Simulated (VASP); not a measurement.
A run of VASP 6.6.1 is set up as follows.

Contents of INCAR:

```
  PREC = Accurate
  ENCUT = 520
  EDIFF = 1E-7
  ISMEAR = 0
  SIGMA = 0.05
  LREAL = False
  LASPH = True
  NELM = 100
  ALGO = Normal
  ISIF = 2
  LWAVE = False
  LCHARG = False
  ISPIN = 2
  MAGMOM = 6 0
  LORBIT = 11
  NUPDOWN = 0
  LMAXMIX = 6
  LDAU = True
  LDAUTYPE = 2
  LDAUL = 3 -1
  LDAUU = 3 0
  LDAUJ = 0 0
  LDAUPRINT = 1
  GGA = PS
  NBANDS = 24
```

File KPOINTS:

```
Automatic mesh
0
Gamma
  7 7 7
```

The input POSCAR:

```
TbO
1.0
    2.7838380500      0.0000000000      0.0000000000
    0.0000000000      2.7838380500      0.0000000000
    0.0000000000      0.0000000000      2.7838380500
Tb O
1 1
Direct
    0.0000000000      0.0000000000      0.0000000000
    0.5000000000      0.5000000000      0.5000000000
```

Potentials or basis: VASP PAW PBE potentials, release 64 (Tb, O).

Run with:

```sh
$ cat potpaw_PBE.64/Tb/POTCAR potpaw_PBE.64/O/POTCAR > POTCAR
$ mpirun -np 1 vasp_std > vasp.out
```

(1) Estimate the pressure.

Results:

(1) 37.8 GPa.

Caveat: the magnetic or orbital state may not be the lowest; the moment is held away from its start; the pressure on the cell as given is tens of GPa; the PAW data sets were made with another functional, which shifts forces and pressure a little; the total moment is fixed, so each spin has its own Fermi level.

Timing: the PBEsol+U single point behind this (2 atoms in its input) needed 32 s of wall time on one MPI rank of Intel Xeon 6975P-C (Granite Rapids). The host was shared, so the time is rough.
